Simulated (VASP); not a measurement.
**Which magnetic order does AlV2C take?**

Wanted: the lowest of several collinear orders of AlV2C. The start is a computed cell from the Materials Project.

Calculated with VASP 6.6.1; PBEsol, DFT+U (V d 2 eV), spin-polarised, from parallel moments; plane waves and PAW (V, Al, C), in the first sound run; inputs show where later runs differ.

### 1. Set-up

The structure is hexagonal, space group P6_3/mmc (No. 194). Conventional cell: a = 2.888 Å, b = 2.888 Å, c = 13.105 Å, α = 90.00°, β = 90.00°, γ = 120.00°. Nearest to V lie 3 C at 2.02 Å and 3 Al at 2.72 Å. Nearest to Al lie 6 V at 2.72 Å and 6 Al at 2.89 Å. C has 6 V at 2.02 Å nearest. Farther neighbours are not listed.

### 2. Magnetic order, start order fm, signs ++++

Each run starts from other signs of the moments at the same geometry and cutoff; gentle mixing helps it keep them. Any wave vector in a name is a fraction of the reciprocal vectors of the first cell as typed.

Input file INCAR:

```
SYSTEM = AlV2C
PREC = Normal
ENCUT = 480
EDIFF = 1E-06
NELM = 150
ISMEAR = 0
SIGMA = 0.05
LREAL = .FALSE.
ALGO = Normal
GGA = PS
NBANDS = 31
ISPIN = 2
MAGMOM = 2 2 2 2 0 0 0 0
LDAU = .TRUE.
LDAUTYPE = 2
LDAUL = 2 -1 -1
LDAUU = 2 0 0
LDAUJ = 0 0 0
LDAUPRINT = 1
LASPH = .TRUE.
LMAXMIX = 4
LORBIT = 11
LWAVE = .FALSE.
LCHARG = .TRUE.
AMIX = 0.2
BMIX = 1E-04
AMIX_MAG = 0.8
BMIX_MAG = 1E-04
```

Input file POSCAR:

```
AlV2C
1.0
    2.8875990726      0.0000000000      0.0000000000
   -1.4437995363      2.5007341528      0.0000000000
    0.0000000000      0.0000000000     13.1048231100
V Al C
4 2 2
Direct
    0.3333333333      0.6666666667      0.9136157800
    0.6666666667      0.3333333333      0.0863842200
    0.6666666667      0.3333333333      0.4136157800
    0.3333333333      0.6666666667      0.5863842200
    0.6666666667      0.3333333333      0.7500000000
    0.3333333333      0.6666666667      0.2500000000
    0.0000000000      0.0000000000      0.5000000000
    0.0000000000      0.0000000000      0.0000000000
```

Input file KPOINTS:

```
Automatic mesh
0
Gamma
7 7 2
0 0 0
```

Potentials, in the order of the species: V, Al and C (PBE family, release 64).

Run with:

```console
$ mpirun -np 1 vasp_std
```

Output:

```text
[banner, memory and clock lines left out]
running    1 mpi-ranks, on    1 nodes
 distrk:  each k-point on    1 cores,    1 groups
 distr:  one band on    1 cores,    1 groups

 POSCAR found type information on POSCAR V AlC
 POSCAR found :  3 types and       8 ions
|                                                                             |
|               ----> ADVICE to this user running VASP <----                  |
|                                                                             |
|     You enforced a specific xc type in the INCAR file but a different       |
|     [... a line on the potential file left out ...]
|     I HOPE YOU KNOW WHAT YOU ARE DOING!                                     |
|                                                                             |

 LDA part: xc-table for (Slater+PW92), standard interpolation
 POSCAR, INCAR and KPOINTS ok, starting setup
 FFT: planning ... GRIDC
 FFT: planning ... GRID_SOFT
 FFT: planning ... GRID
 WAVECAR not read
 entering main loop
       N       E                     dE             d eps       ncg     rms          rms(c)
DAV:   1     0.222802145183E+03    0.22280E+03   -0.11390E+04  1984   0.111E+03
DAV:   2    -0.275351683167E+02   -0.25034E+03   -0.23261E+03  1984   0.261E+02
DAV:   3    -0.735709658189E+02   -0.46036E+02   -0.43556E+02  3083   0.108E+02
DAV:   4    -0.763324847364E+02   -0.27615E+01   -0.27248E+01  3269   0.327E+01
DAV:   5    -0.763904950330E+02   -0.58010E-01   -0.57972E-01  3145   0.510E+00    0.475E+01
DAV:   6    -0.620952465784E+02    0.14295E+02   -0.34533E+01  3124   0.554E+01    0.174E+01
DAV:   7    -0.611403712641E+02    0.95488E+00   -0.92831E+00  3319   0.249E+01    0.582E+00
DAV:   8    -0.609676801461E+02    0.17269E+00   -0.68349E-01  3043   0.599E+00    0.484E+00
DAV:   9    -0.608701860564E+02    0.97494E-01   -0.63028E-01  2978   0.366E+00    0.960E-01
DAV:  10    -0.608658745174E+02    0.43115E-02   -0.65337E-02  3093   0.212E+00    0.574E-01
DAV:  11    -0.608674299642E+02   -0.15554E-02   -0.10531E-02  2534   0.119E+00    0.458E-01
DAV:  12    -0.608700610479E+02   -0.26311E-02   -0.61596E-03  3082   0.452E-01    0.210E-01
DAV:  13    -0.608704443449E+02   -0.38330E-03   -0.23450E-03  2450   0.486E-01    0.133E-01
DAV:  14    -0.608709227828E+02   -0.47844E-03   -0.63208E-04  3362   0.199E-01    0.105E-01
DAV:  15    -0.608709334488E+02   -0.10666E-04   -0.41282E-04  3255   0.154E-01    0.381E-02
DAV:  16    -0.608709709418E+02   -0.37493E-04   -0.11074E-04  3170   0.627E-02    0.253E-02
DAV:  17    -0.608709772262E+02   -0.62844E-05   -0.31250E-05  3115   0.359E-02    0.130E-02
DAV:  18    -0.608709831949E+02   -0.59687E-05   -0.21115E-05  3177   0.285E-02    0.487E-03
DAV:  19    -0.608709836718E+02   -0.47697E-06   -0.20272E-06  2004   0.137E-02
   1 F= -.60870984E+02 E0= -.60868211E+02  d E =-.554627E-02  mag=     0.6378
```

Wall time 44 s (1 MPI rank of Intel Xeon 6975P-C (Granite Rapids), shared host); peak memory 0.2 GiB.

Lines that name or quote the potential files are left out of all logs, and their timing lines are given in words.

From OUTCAR (step 2):

```text
ion  position               nearest neighbor table
   1  0.333  0.667  0.914-   8 2.02   8 2.02   8 2.02   5 2.72   5 2.72   5 2.72   2 2.81   2 2.81
                             2 2.81
   2  0.667  0.333  0.086-   8 2.02   8 2.02   8 2.02   6 2.72   6 2.72   6 2.72   1 2.81   1 2.81
                             1 2.81
   3  0.667  0.333  0.414-   7 2.02   7 2.02   7 2.02   6 2.72   6 2.72   6 2.72   4 2.81   4 2.81
                             4 2.81
   4  0.333  0.667  0.586-   7 2.02   7 2.02   7 2.02   5 2.72   5 2.72   5 2.72   3 2.81   3 2.81
                             3 2.81
   5  0.667  0.333  0.750-   1 2.72   4 2.72   1 2.72   4 2.72   1 2.72   4 2.72
   6  0.333  0.667  0.250-   2 2.72   3 2.72   2 2.72   3 2.72   2 2.72   3 2.72
   7  0.000  0.000  0.500-   3 2.02   4 2.02   4 2.02   3 2.02   3 2.02   4 2.02
   8  0.000  0.000  0.000-   1 2.02   2 2.02   1 2.02   2 2.02   2 2.02   1 2.02

  LATTYP: Found a hexagonal cell.
 ALAT       =     2.8875990726
 C/A-ratio  =     4.5383111646

 Subroutine GETGRP returns: Found 24 space group operations
 (whereof 12 operations were pure point group operations)

The static configuration has the point symmetry D_3d.
 The point group associated with its full space group is D_6h.

 Found     16 irreducible k-points:

   k-points           NKPTS =     16   k-points in BZ     NKDIM =     16   number of bands    NBANDS=     31

   dimension x,y,z NGX =    16 NGY =   16 NGZ =   70
   dimension x,y,z NGXF=    32 NGYF=   32 NGZF=  140

   ENCUT  =  480.0 eV  35.28 Ry    5.94 a.u.   5.16  5.16 23.41*2*pi/ulx,y,z

   NELECT =      34.0000    total number of electrons

 k-points in reciprocal lattice and weights: Automatic mesh
   0.00000000  0.00000000  0.00000000       0.010
   0.14285714 -0.00000000  0.00000000       0.061
   0.28571429 -0.00000000  0.00000000       0.061
   0.42857143  0.00000000  0.00000000       0.061
   0.14285714  0.14285714  0.00000000       0.061
   0.28571429  0.14285714  0.00000000       0.122
   0.42857143  0.14285714  0.00000000       0.061
   0.28571429  0.28571429  0.00000000       0.061
   0.00000000  0.00000000  0.50000000       0.010
[...]
0.42857143  0.14285714  0.50000000       0.061
   0.28571429  0.28571429  0.50000000       0.061

atom =   1  type =  1  l = 2

 onsite density matrix

spin component  1

  0.3671 -0.0000 -0.0000  0.0784 -0.0000
 -0.0000  0.4373 -0.0000  0.0000  0.0784
 -0.0000 -0.0000  0.3436 -0.0000 -0.0000
  0.0784  0.0000 -0.0000  0.4373  0.0000
 -0.0000  0.0784 -0.0000  0.0000  0.3671

spin component  2

  0.3523 -0.0000 -0.0000  0.0702 -0.0000
 -0.0000  0.3827 -0.0000  0.0000  0.0702
 -0.0000 -0.0000  0.3258 -0.0000 -0.0000
  0.0702  0.0000 -0.0000  0.3827  0.0000
 -0.0000  0.0702 -0.0000  0.0000  0.3523

 occupancies and eigenvectors

  o =  0.2956  v =  0.0000  0.0000  0.0000  0.0000  0.0000  0.0000 -0.6277  0.0000 -0.0000  0.7785      0.0000  0.0000  0.0000  0.0000  0.0000  0.0000  0.0000  0.0000  0.0000  0.0000
  o =  0.2956  v =  0.0000  0.0000  0.0000  0.0000  0.0000 -0.7785  0.0000 -0.0000  0.6277 -0.0000      0.0000  0.0000  0.0000  0.0000  0.0000  0.0000  0.0000  0.0000  0.0000  0.0000
  o =  0.3163  v =  0.0000 -0.5437  0.0000 -0.0000  0.8393  0.0000  0.0000  0.0000  0.0000  0.0000      0.0000  0.0000  0.0000  0.0000  0.0000  0.0000  0.0000  0.0000  0.0000  0.0000
  o =  0.3163  v = -0.8393  0.0000 -0.0000  0.5437 -0.0000  0.0000  0.0000  0.0000  0.0000  0.0000      0.0000  0.0000  0.0000  0.0000  0.0000  0.0000  0.0000  0.0000  0.0000  0.0000
  o =  0.3258  v =  0.0000  0.0000  0.0000  0.0000  0.0000  0.0000 -0.0000 -1.0000 -0.0000  0.0000      0.0000  0.0000  0.0000  0.0000  0.0000  0.0000  0.0000  0.0000  0.0000  0.0000
  o =  0.3436  v =  0.0000 -0.0000 -1.0000 -0.0000  0.0000  0.0000  0.0000  0.0000  0.0000  0.0000      0.0000  0.0000  0.0000  0.0000  0.0000  0.0000  0.0000  0.0000  0.0000  0.0000
  o =  0.4393  v =  0.0000  0.0000  0.0000  0.0000  0.0000  0.0000  0.7785 -0.0000  0.0000  0.6277      0.0000  0.0000  0.0000  0.0000  0.0000  0.0000  0.0000  0.0000  0.0000  0.0000
  o =  0.4393  v =  0.0000  0.0000  0.0000  0.0000  0.0000  0.6277  0.0000 -0.0000  0.7785 -0.0000      0.0000  0.0000  0.0000  0.0000  0.0000  0.0000  0.0000  0.0000  0.0000  0.0000
  o =  0.4881  v =  0.0000  0.8393 -0.0000  0.0000  0.5437  0.0000  0.0000  0.0000  0.0000  0.0000      0.0000  0.0000  0.0000  0.0000  0.0000  0.0000  0.0000  0.0000  0.0000  0.0000
  o =  0.4881  v =  0.5437  0.0000 -0.0000  0.8393 -0.0000  0.0000  0.0000  0.0000  0.0000  0.0000      0.0000  0.0000  0.0000  0.0000  0.0000  0.0000  0.0000  0.0000  0.0000  0.0000

atom =   2  type =  1  l = 2

 onsite density matrix

spin component  1

  0.3671 -0.0000 -0.0000  0.0784  0.0000
 -0.0000  0.4373 -0.0000  0.0000  0.0784
 -0.0000 -0.0000  0.3436 -0.0000 -0.0000
  0.0784  0.0000 -0.0000  0.4373 -0.0000
  0.0000  0.0784 -0.0000 -0.0000  0.3671

spin component  2

  0.3523 -0.0000 -0.0000  0.0702  0.0000
 -0.0000  0.3827 -0.0000  0.0000  0.0702
 -0.0000 -0.0000  0.3258 -0.0000 -0.0000
  0.0702  0.0000 -0.0000  0.3827 -0.0000
  0.0000  0.0702 -0.0000 -0.0000  0.3523

 occupancies and eigenvectors

  o =  0.2956  v =  0.0000  0.0000  0.0000  0.0000  0.0000  0.0000 -0.6277  0.0000  0.0000  0.7785      0.0000  0.0000  0.0000  0.0000  0.0000  0.0000  0.0000  0.0000  0.0000  0.0000
  o =  0.2956  v =  0.0000  0.0000  0.0000  0.0000  0.0000 -0.7785  0.0000 -0.0000  0.6277  0.0000      0.0000  0.0000  0.0000  0.0000  0.0000  0.0000  0.0000  0.0000  0.0000  0.0000
  o =  0.3163  v =  0.0000 -0.5437  0.0000 -0.0000  0.8393  0.0000  0.0000  0.0000  0.0000  0.0000      0.0000  0.0000  0.0000  0.0000  0.0000  0.0000  0.0000  0.0000  0.0000  0.0000
  o =  0.3163  v = -0.8393  0.0000 -0.0000  0.5437  0.0000  0.0000  0.0000  0.0000  0.0000  0.0000      0.0000  0.0000  0.0000  0.0000  0.0000  0.0000  0.0000  0.0000  0.0000  0.0000
  o =  0.3258  v =  0.0000  0.0000  0.0000  0.0000  0.0000  0.0000 -0.0000 -1.0000 -0.0000  0.0000      0.0000  0.0000  0.0000  0.0000  0.0000  0.0000  0.0000  0.0000  0.0000  0.0000
  o =  0.3436  v =  0.0000 -0.0000 -1.0000 -0.0000  0.0000  0.0000  0.0000  0.0000  0.0000  0.0000      0.0000  0.0000  0.0000  0.0000  0.0000  0.0000  0.0000  0.0000  0.0000  0.0000
  o =  0.4393  v =  0.0000  0.0000  0.0000  0.0000  0.0000  0.0000  0.7785 -0.0000 -0.0000  0.6277      0.0000  0.0000  0.0000  0.0000  0.0000  0.0000  0.0000  0.0000  0.0000  0.0000
  o =  0.4393  v =  0.0000  0.0000  0.0000  0.0000  0.0000  0.6277  0.0000 -0.0000  0.7785  0.0000      0.0000  0.0000  0.0000  0.0000  0.0000  0.0000  0.0000  0.0000  0.0000  0.0000
[...]
0.0000  0.4373  0.0000 -0.0000 -0.0784
 -0.0000  0.0000  0.3436  0.0000 -0.0000
 -0.0784 -0.0000  0.0000  0.4373  0.0000
  0.0000 -0.0784 -0.0000  0.0000  0.3671

spin component  2

  0.3523  0.0000 -0.0000 -0.0702  0.0000
  0.0000  0.3827  0.0000 -0.0000 -0.0702
 -0.0000  0.0000  0.3258  0.0000 -0.0000
 -0.0702 -0.0000  0.0000  0.3827  0.0000
  0.0000 -0.0702 -0.0000  0.0000  0.3523

 occupancies and eigenvectors

  o =  0.2956  v =  0.0000  0.0000  0.0000  0.0000  0.0000  0.0000  0.6277  0.0000  0.0000  0.7785      0.0000  0.0000  0.0000  0.0000  0.0000  0.0000  0.0000  0.0000  0.0000  0.0000
  o =  0.2956  v =  0.0000  0.0000  0.0000  0.0000  0.0000 -0.7785  0.0000 -0.0000 -0.6277  0.0000      0.0000  0.0000  0.0000  0.0000  0.0000  0.0000  0.0000  0.0000  0.0000  0.0000
  o =  0.3163  v =  0.0000  0.5437  0.0000  0.0000  0.8393  0.0000  0.0000  0.0000  0.0000  0.0000      0.0000  0.0000  0.0000  0.0000  0.0000  0.0000  0.0000  0.0000  0.0000  0.0000
  o =  0.3163  v = -0.8393  0.0000 -0.0000 -0.5437  0.0000  0.0000  0.0000  0.0000  0.0000  0.0000      0.0000  0.0000  0.0000  0.0000  0.0000  0.0000  0.0000  0.0000  0.0000  0.0000
  o =  0.3258  v =  0.0000  0.0000  0.0000  0.0000  0.0000  0.0000  0.0000 -1.0000  0.0000  0.0000      0.0000  0.0000  0.0000  0.0000  0.0000  0.0000  0.0000  0.0000  0.0000  0.0000
  o =  0.3436  v =  0.0000  0.0000 -1.0000  0.0000  0.0000  0.0000  0.0000  0.0000  0.0000  0.0000      0.0000  0.0000  0.0000  0.0000  0.0000  0.0000  0.0000  0.0000  0.0000  0.0000
  o =  0.4393  v =  0.0000  0.0000  0.0000  0.0000  0.0000  0.0000  0.7785  0.0000 -0.0000 -0.6277      0.0000  0.0000  0.0000  0.0000  0.0000  0.0000  0.0000  0.0000  0.0000  0.0000
  o =  0.4393  v =  0.0000  0.0000  0.0000  0.0000  0.0000 -0.6277  0.0000  0.0000  0.7785 -0.0000      0.0000  0.0000  0.0000  0.0000  0.0000  0.0000  0.0000  0.0000  0.0000  0.0000
  o =  0.4881  v =  0.0000  0.8393  0.0000 -0.0000 -0.5437  0.0000  0.0000  0.0000  0.0000  0.0000      0.0000  0.0000  0.0000  0.0000  0.0000  0.0000  0.0000  0.0000  0.0000  0.0000
  o =  0.4881  v = -0.5437  0.0000  0.0000  0.8393 -0.0000  0.0000  0.0000  0.0000  0.0000  0.0000      0.0000  0.0000  0.0000  0.0000  0.0000  0.0000  0.0000  0.0000  0.0000  0.0000

 average (electrostatic) potential at core
       1 -38.4657       2 -38.4657       3 -38.4657       4 -38.4657       5 -71.9113
       6 -71.9113       7 -47.1816       8 -47.1816

 E-fermi :   7.6225

 spin component 1
 k-point     1 :       0.0000    0.0000    0.0000
  band No.  band energies     occupation
    ...
     14       6.9661      1.00000
     15       7.3964      1.00000
     16       7.3964      1.00000
     17       7.4098      1.00000
     18       7.4098      1.00000
     19       7.9199      0.00000
     20       7.9199      0.00000
     21       7.9588      0.00000
     22       7.9588      0.00000
     23       8.9392      0.00000
    ...

 k-point     2 :       0.1429   -0.0000    0.0000
  band No.  band energies     occupation
    ...
     13       6.5929      1.00000
     14       6.8369      1.00000
     15       6.8731      1.00000
     16       7.2103      1.00000
     17       7.4782      0.99998
     18       7.6643      0.11856
     19       7.6972      0.01732
     20       7.8957      0.00000
     21       7.9304      0.00000
     22       7.9664      0.00000
    ...

 k-point     3 :       0.2857   -0.0000    0.0000
  band No.  band energies     occupation
    ...
     12       5.6339      1.00000
     13       5.7765      1.00000
     14       5.9827      1.00000
     15       6.5670      1.00000
     16       6.7273      1.00000
     17       7.8562      0.00000
     18       7.9770      0.00000
     19       8.0594      0.00000
     20       8.1210      0.00000
     21       8.6516      0.00000
    ...

 k-point     4 :       0.4286    0.0000    0.0000
  band No.  band energies     occupation
    ...
     12       5.1605      1.00000
     13       5.2539      1.00000
     14       5.3757      1.00000
     15       5.8119      1.00000
     16       5.9365      1.00000
     17       8.2916      0.00000
     18       8.3445      0.00000
     19       8.4701      0.00000
     20       8.5902      0.00000
     21       9.2418      0.00000
    ...

 k-point     5 :       0.1429    0.1429    0.0000
  band No.  band energies     occupation
    ...
     15       6.6026      1.00000
     16       7.1273      1.00000
     17       7.2309      1.00000
     18       7.5677      0.93940
     19       7.6008      0.73049
     20       8.3996      0.00000
     21       8.4100      0.00000
     22       8.4634      0.00000
     23       8.9043      0.00000
     24       9.0437      0.00000
    ...

 k-point     6 :       0.2857    0.1429    0.0000
  band No.  band energies     occupation
    ...
     14       6.0958      1.00000
     15       6.2394      1.00000
     16       6.3299      1.00000
     17       7.3558      1.00000
     18       7.4907      0.99990
     19       8.2158      0.00000
     20       8.5779      0.00000
     21       8.9149      0.00000
     22       9.2221      0.00000
     23       9.2605      0.00000
    ...

  Total        0.0635385      0.0635385     -0.1789999     -0.0000000     -0.0000000      0.0000000
  in kB        1.0757515      1.0757515     -3.0305950     -0.0000000     -0.0000000      0.0000000
  external PRESSURE =      -0.2930306 kB  Pullay stress =       0.0000000 kB

  energy-cutoff  :      480.00
  volume of cell :       94.63
      direct lattice vectors                 reciprocal lattice vectors
     2.887599073  0.000000000  0.000000000     0.346308464  0.199941285  0.000000000
    -1.443799536  2.500734153  0.000000000     0.000000000  0.399882570  0.000000000
     0.000000000  0.000000000 13.104823110     0.000000000  0.000000000  0.076307783

 POSITION                                       TOTAL-FORCE (eV/Angst)
 -----------------------------------------------------------------------------------
     -0.00000      1.66716     11.97277         0.000000     -0.000000     -0.074458
      1.44380      0.83358      1.13205        -0.000000      0.000000      0.074458
      1.44380      0.83358      5.42036        -0.000000      0.000000     -0.074458
     -0.00000      1.66716      7.68446         0.000000     -0.000000      0.074458
      1.44380      0.83358      9.82862         0.000000     -0.000000      0.000000
     -0.00000      1.66716      3.27621        -0.000000      0.000000      0.000000
      0.00000      0.00000      6.55241         0.000000      0.000000      0.000000
      0.00000      0.00000      0.00000         0.000000      0.000000      0.000000
 -----------------------------------------------------------------------------------
    total drift:                               -0.000000      0.000000     -0.000000

  FREE ENERGIE OF THE ION-ELECTRON SYSTEM (eV)
  ---------------------------------------------------
  free  energy   TOTEN  =       -60.8709836718 eV

  energy  without entropy=      -60.8654374039  energy(sigma->0) =      -60.86821054

 total charge
# of ion       s       p       d       tot
------------------------------------------
    1        0.513   0.883   3.698   5.095
    2        0.513   0.883   3.698   5.095
    3        0.513   0.883   3.698   5.095
    4        0.513   0.883   3.698   5.095
    5        0.420   0.395   0.000   0.815
    6        0.420   0.395   0.000   0.815
    7        0.898   1.568   0.000   2.466
    8        0.898   1.568   0.000   2.466
--------------------------------------------------
tot          4.689   7.460  14.793  26.942

 magnetization (x)
# of ion       s       p       d       tot
------------------------------------------
    1        0.000  -0.000   0.156   0.156
    2        0.000  -0.000   0.156   0.156
    3        0.000  -0.000   0.156   0.156
    4        0.000  -0.000   0.156   0.156
    5       -0.003   0.001   0.000  -0.002
    6       -0.003   0.001   0.000  -0.002
    7       -0.003  -0.012   0.000  -0.014
    8       -0.003  -0.012   0.000  -0.014
--------------------------------------------------
tot         -0.010  -0.023   0.625   0.591

[... 6 further parts left out ...]
```

The magnetic state follows from one typed start and may not be the lowest. The k-mesh is coarse for a metal. A U on the itinerant d states of such a compound is hard to justify; it moves the bands at the Fermi level. The PAW data sets were made with PBE, which is usual practice but a small mismatch for other functionals. The data set V keeps the semicore shell frozen, which is cheaper and a little less accurate.

Numbers from this step:

```
electronic cycles                                 : 19
electrons                                         : 34
free energy (TOTEN)                               : -60.8710 eV
energy at zero smearing                           : -60.8682 eV
Fermi energy                                      : 7.622 eV
moment of the cell, from the last line of the log : 0.6378 μB
labelled metallic, from the levels on this mesh   : yes
```

Spin moment in the PAW sphere by atom:

```
atom  spin moment in the PAW sphere (μB)
  V1                               0.156
  V2                               0.156
  V3                               0.156
  V4                               0.156
 Al5                              -0.002
 Al6                              -0.002
  C7                              -0.014
  C8                              -0.014
```

Force by atom:

```
atom  x (eV/Å)  y (eV/Å)  z (eV/Å)    size
  V1    0.0000    0.0000   -0.0745  0.0745
  V2    0.0000    0.0000    0.0745  0.0745
  V3    0.0000    0.0000   -0.0745  0.0745
  V4    0.0000    0.0000    0.0745  0.0745
 Al5    0.0000    0.0000    0.0000  0.0000
 Al6    0.0000    0.0000    0.0000  0.0000
  C7    0.0000    0.0000    0.0000  0.0000
  C8    0.0000    0.0000    0.0000  0.0000
```

(Part 1 of 4 ends here.)

[Lines on the potential files, build, host, timing and source positions are cut from VASP's logs without a mark.]

[Logs are printed without paths, hosts, clocks, repeated set-up lines and the standing remarks that a program may print on its own settings, such as how far it seeks lower states.]

[Hosts, paths, dates, database ids (printed as entryN), source tags and the programs' standing remarks are cut or masked in the printed files.]

[In band tables of VASP the shares of atoms and orbitals are scaled to a sum of 1 inside the atoms' spheres.]

[Runs that stopped without an error message from VASP are left out.]
